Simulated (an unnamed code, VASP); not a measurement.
# Te2W (2H-WTe2 4 layers, 2H (AA')) in two plane-wave programs, part 2 of 2

One calculation is typed for both programs; each brings its own data sets. How far apart do they land? The cell is taken from a series of runs on this material, whose earlier steps may have relaxed, scaled, displaced or heated it; both programs get it as it stands.

VASP 6.6.1 and the unnamed code.

So far: The starting structure; VASP: single point, PBE with D3(BJ).

### Step 3. The unnamed code: single point, PBE with D3(BJ)

Level of this step: the unnamed code beside VASP: Kohn-Sham DFT, plane waves, PBE with D3(BJ) (unnamed code).

The unnamed code runs on its PAW soft_1 files.

The same cell, functional, mesh and smearing now go to the unnamed code, which takes its cutoff from its data sets.

Contents of input.yaml:

```yaml
crystal:
  lattice:
    - [3.5026469087, 0.0, 0.0]
    - [-1.7513234544, 3.0333812034, 0.0]
    - [0.0, 0.0, 42.2562276791]
  atoms:
    - { symbol: Te, position: [0.3333333333, 0.6666666667, 0.2129863571] }
    - { symbol: W, position: [0.0, 0.0, 0.2561777829] }
    - { symbol: Te, position: [0.3333333333, 0.6666666667, 0.2994050929] }
    - { symbol: Te, position: [0.0, 0.0, 0.3755484109] }
    - { symbol: W, position: [0.3333333333, 0.6666666667, 0.4187255527] }
    - { symbol: Te, position: [0.0, 0.0, 0.4619043725] }
    - { symbol: Te, position: [0.3333333333, 0.6666666667, 0.5380956275] }
    - { symbol: W, position: [0.0, 0.0, 0.5812744473] }
    - { symbol: Te, position: [0.3333333333, 0.6666666667, 0.6244515891] }
    - { symbol: Te, position: [0.0, 0.0, 0.7005949071] }
    - { symbol: W, position: [0.3333333333, 0.6666666667, 0.7438222171] }
    - { symbol: Te, position: [0.0, 0.0, 0.7870136429] }
kpoints:
  mp_grid: { grid: [18, 18, 1] }
  band_path:
    path: [[0, 0, 0], [0.5, 0, 0], [0.33333333, 0.33333333, 0], [0, 0, 0]]
    npoints: 16
hamiltonian:
  xc: pbe
  dispersion: d3bj
  pseudopotentials: { kind: paw, paw: { folder: soft_1 } }
scf:
  occupations: { method: fermi_dirac, width: 0.02585 }
  convergence: { dr2_threshold: 1.0e-10 }
efield:
  axis: 3
  dipole_correction: true
  ramp_position: 0.97
  ramp_width: 0.06
  amplitude: 0
output:
  dos: { projected: true, e_range: [-6, 5] }
  write_potential: true
  write_density: true
  volumetric_format: npy
  elf: true
```

Launch:

```
$ dft run input.yaml --threads 4 --pin off --max-ram 12288MiB --backend cpu --events-out ev --progress --plain --runs-dir out
```

Numbers of over 12 decimals in the logs are rounded to 6 here.

The program printed:

```text
Engine: dft, x86_64-unknown-linux-gnu
Pseudopotentials: kind: paw
Pseudopotential: Te, paw, valence charge 16, recommended cutoff 420 eV (normal), soft_1/Te.paw
Pseudopotential: W, paw, valence charge 14, recommended cutoff 420 eV (normal), soft_1/W.paw
Functional definition: PBE
  parameter kappa = 0.804
  parameter beta = 0.066725
  exchange = pbe_x(kappa = kappa, mu = beta*pi^2/3)
  correlation = pbe_c(beta = beta)
Crystal: 12 atoms, lattice volume = 448.967 Å³
Basis set: ecut = 420 eV, 8751 PW (Γ)
Bands: 111, of which v1, the nominal top of the filled ones, is band 92 counted from 1 (91 counted from 0)
Symmetry: 6 space group operations
k-points: 37 of 324 (time reversal used)
Non-local potential: Te, projectors of the file, l = 0: 2, l = 1: 2, l = 2: 2, l = 3: 1
Non-local potential: W, projectors of the file, l = 0: 3, l = 1: 2, l = 2: 2, l = 3: 1
PAW form: soft (Blöchl's): semilocal exchange-correlation on the pseudo side does not see the compensation charge
PAW one-centre angular grid: Te, 590 points (default); XC on 64 Gauss nodes
PAW one-centre angular grid: W, 590 points (default); XC on 64 Gauss nodes
Initial density: superposition of atomic densities (neutral atoms: chi_scale 0, normalization atom)
Initial wavefunctions: pseudopotential atomic-orbital guess
Functional: x = pbe(κ = 0.804, μ = 0.219515), c = pbe(β = 0.066725)
SCF iter   1: F=—  HF=-97392.275203 eV  |F-HF|=—  |Δ(HF+E_count)|=         —  Δρ=2.41e-2  dr2=9.12e0  ethr=3.10e-3  p=0.000 e·Å  D=3.49e-13 V/Å  ΔV_dip=-0.00 eV  dr2_dipole=9.07e-8  V_vac-E_F(+/−)=5.58/5.58 eV  ⟨swp⟩=8.3  Hψ=17391  notcnv=0  defer=15
efield: sawtooth ramp at fractional position 0.9700 (set: `efield.ramp_position`, or a place that a band, a saddle search or an elastic batch's reference lends), width 0.0600; the density the first Hamiltonian is built on has a dipole p = 0.000 e·Å; the dipole correction subtracts the counter field D = 3.49e-13 V/Å, which shifts the + side's vacuum level by -0.00 eV against the − side's; the planar-averaged density in the ramp window peaks in size at 2.6e-6 e/Å³
preconditioner: auto → Resta (q_TF=auto, 2.351 Å⁻¹)  ε∞=4.8  [insulator: Δε(μ)=0.773 eV  Ē_g=7.648 eV  σ=0.026 eV  W_gap=1.00  n_scr=120 (ndim 8)  ℏωp=14.9 eV  f_vac=0.345  D(μ)=0.00/eV (n_scr^D=0)  ε∞_Penn≈4.8  vacuum switching on, ρ_ref=4.2e-3 e/Å³]
SCF iter   2: F=—  HF=-97391.036990 eV  |F-HF|=—  |Δ(HF+E_count)|=    1.24e0  Δρ=1.62e-2  dr2=1.36e0  ethr=3.10e-3  p=0.000 e·Å  D=2.40e-5 V/Å  ΔV_dip=-0.00 eV  dr2_dipole=2.47e-7  V_vac-E_F(+/−)=4.60/4.61 eV  ⟨swp⟩=2.9  Hψ=5756  notcnv=0  defer=399
SCF iter   3: F=—  HF=-97390.811097 eV  |F-HF|=—  |Δ(HF+E_count)|=   2.26e-1  Δρ=7.02e-3  dr2=4.98e-1  ethr=7.42e-4  p=-0.000 e·Å  D=-2.60e-5 V/Å  ΔV_dip=0.00 eV  dr2_dipole=1.40e-7  V_vac-E_F(+/−)=4.65/4.64 eV  ⟨swp⟩=2.5  Hψ=5175  notcnv=0  defer=399
SCF iter   4: F=—  HF=-97390.734615 eV  |F-HF|=—  |Δ(HF+E_count)|=   7.65e-2  Δρ=1.57e-3  dr2=1.61e-2  ethr=2.70e-4  p=0.000 e·Å  D=2.17e-5 V/Å  ΔV_dip=-0.00 eV  dr2_dipole=2.62e-7  V_vac-E_F(+/−)=4.28/4.28 eV  ⟨swp⟩=2.6  Hψ=5257  notcnv=0  defer=405
SCF iter   5: F=—  HF=-97390.735682 eV  |F-HF|=—  |Δ(HF+E_count)|=   1.07e-3  Δρ=5.83e-4  dr2=7.65e-3  ethr=8.75e-6  p=-0.000 e·Å  D=-8.81e-5 V/Å  ΔV_dip=0.00 eV  dr2_dipole=2.68e-6  V_vac-E_F(+/−)=4.23/4.22 eV  ⟨swp⟩=3.2  Hψ=7393  notcnv=0  defer=405
SCF iter   6: F=—  HF=-97390.735563 eV  |F-HF|=—  |Δ(HF+E_count)|=   1.19e-4  Δρ=3.73e-4  dr2=3.01e-3  ethr=4.16e-6  p=0.000 e·Å  D=9.16e-5 V/Å  ΔV_dip=-0.00 eV  dr2_dipole=2.90e-6  V_vac-E_F(+/−)=4.19/4.19 eV  ⟨swp⟩=2.1  Hψ=4758  notcnv=0  defer=405
SCF iter   7: F=—  HF=-97390.735404 eV  |F-HF|=—  |Δ(HF+E_count)|=   1.60e-4  Δρ=1.13e-4  dr2=2.28e-4  ethr=1.64e-6  p=-0.000 e·Å  D=-3.65e-5 V/Å  ΔV_dip=0.00 eV  dr2_dipole=4.96e-7  V_vac-E_F(+/−)=4.14/4.14 eV  ⟨swp⟩=2.0  Hψ=4773  notcnv=0  defer=405
SCF iter   8: F=—  HF=-97390.735432 eV  |F-HF|=—  |Δ(HF+E_count)|=   2.80e-5  Δρ=6.26e-5  dr2=2.61e-4  ethr=1.24e-7  p=0.000 e·Å  D=5.25e-5 V/Å  ΔV_dip=-0.00 eV  dr2_dipole=9.91e-7  V_vac-E_F(+/−)=4.15/4.15 eV  ⟨swp⟩=2.2  Hψ=5075  notcnv=0  defer=405
SCF iter   9: F=—  HF=-97390.735423 eV  |F-HF|=—  |Δ(HF+E_count)|=   8.81e-6  Δρ=1.77e-5  dr2=5.32e-6  ethr=1.24e-7  p=-0.000 e·Å  D=-6.04e-6 V/Å  ΔV_dip=0.00 eV  dr2_dipole=1.91e-8  V_vac-E_F(+/−)=4.14/4.14 eV  ⟨swp⟩=2.0  Hψ=4451  notcnv=0  defer=405
SCF iter  10: F=—  HF=-97390.735664 eV  |F-HF|=—  |Δ(HF+E_count)|=   2.41e-4  Δρ=7.19e-6  dr2=1.90e-6  ethr=2.89e-9  p=0.000 e·Å  D=2.43e-5 V/Å  ΔV_dip=-0.00 eV  dr2_dipole=2.12e-7  V_vac-E_F(+/−)=4.13/4.13 eV  ⟨swp⟩=2.7  Hψ=5323  notcnv=0  defer=405
SCF iter  11: F=—  HF=-97390.735664 eV  |F-HF|=—  |Δ(HF+E_count)|=   6.12e-8  Δρ=4.76e-6  dr2=8.31e-7  ethr=1.03e-9  p=-0.000 e·Å  D=-2.17e-5 V/Å  ΔV_dip=0.00 eV  dr2_dipole=1.72e-7  V_vac-E_F(+/−)=4.13/4.13 eV  ⟨swp⟩=2.0  Hψ=4794  notcnv=0  defer=405
[...]
SCF iter  16: F=—  HF=-97390.735663 eV  |F-HF|=—  |Δ(HF+E_count)|=  2.91e-10  Δρ=1.11e-7  dr2=1.83e-10  ethr=1.00e-12  p=-0.000 e·Å  D=-1.29e-7 V/Å  ΔV_dip=0.00 eV  dr2_dipole=6.77e-12  V_vac-E_F(+/−)=4.13/4.13 eV  ⟨swp⟩=2.0  Hψ=4663  notcnv=0  defer=405
SCF iter  17: F=-97390.735663 eV  HF=-97390.735663 eV  |F-HF|=5.82e-11  |Δ(HF+E_count)|=  5.82e-11  Δρ=5.14e-8  dr2=2.65e-11  ethr=1.00e-12  p=-0.000 e·Å  D=-2.34e-9 V/Å  ΔV_dip=0.00 eV  dr2_dipole=3.87e-14  V_vac-E_F(+/−)=4.13/4.13 eV  ⟨swp⟩=12.7  Hψ=15671  notcnv=0
SCF 1 converged in 17 iterations: F = -97390.735663 eV  dr2 = 2.65e-11
  greatest PAW one-centre occupation: 0.999 electrons in one spin orbital (limit 2), on the W atom at site 1 (counted from 0), in its partial waves of l = 0
NSCF: frozen V_eff on 49 k-points
efield: sawtooth ramp at fractional position 0.9700 (kept from the solve that this one continues, or follows in the run), width 0.0600; the density the first Hamiltonian is built on has a dipole p = -0.000 e·Å; the dipole correction subtracts the counter field D = -2.34e-9 V/Å, which shifts the + side's vacuum level by +0.00 eV against the − side's; the planar-averaged density in the ramp window peaks in size at 2.9e-6 e/Å³
WARN: The output density's exchange-correlation potential varies sharply where the density is thin. Do not read a vacuum level from v_tot or v_xc, or from such a field of the output density. On a cell that repeats whose density bears no net charge and no dipole along the vacuum's axis use v_es (v_loc + v_h of the components); under efield.dipole_correction with no amplitude use v_es + v_field, which holds any externa [...]
SCF converged after 17 iterations
Free energy (F): -97390.735663 eV
Harris-Foulkes:  -97390.735663 eV  (|F-HF|=5.82e-11)
Internal energy: -97390.735663 eV  (E = F + TS)
E sigma→0 (E₀):  -97390.735663 eV
Fermi energy:    7.518663 eV
Dipole field:    D = 0.000000 V/Å  (p = 0.000000 e·Å, saw-weighted, corrected)
Work function:   Φ+ = 4.1315 eV   Φ− = 4.1315 eV
Levels:          The Fermi level and band energies are counted from a zero that moves with the ramp; work functions are not
--- Per-component energies (eV) ---
  E_band       = -3480.828192
  E_kinetic    = 3074.888760
  E_local      = -275010.366057  (includes V_loc(G=0)·N_el)
  E_nonlocal   = 432.970883
  E_hartree    = 136796.485398
  E_xc         = -2051.175635
  E_vxc        = -1742.639615  (∫ρ·V_xc dr)
  E_paw        = -71688.482176  (= ΣΔE_a)
  E_vpaw       = -3828.652724  (= ΣTr[D̂ρ^β])
  E_aug_tail   = 0.001292  (compensation charges beyond the density's cutoff)
  E_efield     = 0.000000  (sawtooth field / dipole correction)
  E_vefield    = 0.000000  (∫n·V_field dr)
  E_ewald      = 111061.023908
  E_disp       = -6.082035  (pairwise vdW)
  E_smearing   = -0.000000  (= −TS)
  E_closure    = -0.000000  (closes the sum)
  Σ components = -97390.735663   (vs F -97390.735663, Δ=0.00e0)
--- Band table (eV; the first three rows and the last of 37) ---
  k-point 0: bands = [... 88 lower, 6.1902, 6.8953, 7.0432, 7.1119, 10.0860, 10.0860, 10.1125, 10.1125, ... 15 higher]
  k-point 1: bands = [... 88 lower, 6.2116, 6.9340, 7.0236, 7.0660, 9.9169, 9.9412, 9.9841, 10.0493, ... 15 higher]
  k-point 2: bands = [... 88 lower, 6.2231, 6.9024, 6.9063, 6.9073, 9.5746, 9.5933, 9.6347, 9.6552, ... 15 higher]
  k-point 36: bands = [... 88 lower, 6.8108, 6.8979, 7.0181, 7.1193, 8.2164, 8.2164, 8.2280, 8.2280, ... 15 higher]
```

The job ended after 85 s (4 threads of Intel Xeon Platinum 8375C at 2.90GHz (Ice Lake), shared host; peak memory 2.7 GiB).

### Step 4. Comparison

Known differences besides the potentials themselves: the data sets hold 184 valence electrons in the unnamed code (on its PAW soft_1 files) and 72 in VASP; the cutoff is 420 eV in the unnamed code and 520 eV in VASP. Total energies have different zeros and are not compared.

The two programs side by side:

| quantity | unnamed code | VASP | difference |
| --- | --- | --- | --- |
| gap on the k mesh (eV) | 0.828 | 0.826 | +0.002 |

A gap on the mesh is an upper bound, since the band edges may lie between its points; neither run holds spin-orbit coupling, which can move the band edges of a compound of W. Where the cell holds vacuum, a pressure given here is an average over it and none of the material.

### Step 5. Results

```yaml
difference_in_gap_on_the_k_mesh_single_point_pbe_with_d3_bj: 0.0016 eV
```

The difference in gap on the k mesh is 0.0016 eV (single point, PBE with D3(BJ)), within the 0.08 eV picked in this series as the mark of a large difference. The data sets hold unlike numbers of valence electrons (184 in the unnamed code and 72 in VASP), so part of the differences may come from the potentials. Such differences can come from data sets, numerical settings and the points named under the comparisons, not from the functional's error against experiment.

[Lines on the potential files, build, host, timing and source positions are cut from VASP's logs without a mark.]

[Logs are printed without paths, hosts, clocks, repeated set-up lines and the standing remarks that a program may print on its own settings, such as how far it seeks lower states.]

[Hosts, paths, dates, database ids (printed as entryN), source tags and the programs' standing remarks are cut or masked in the printed files.]

[VASP runs that did not converge can be left out without a line of their own.]
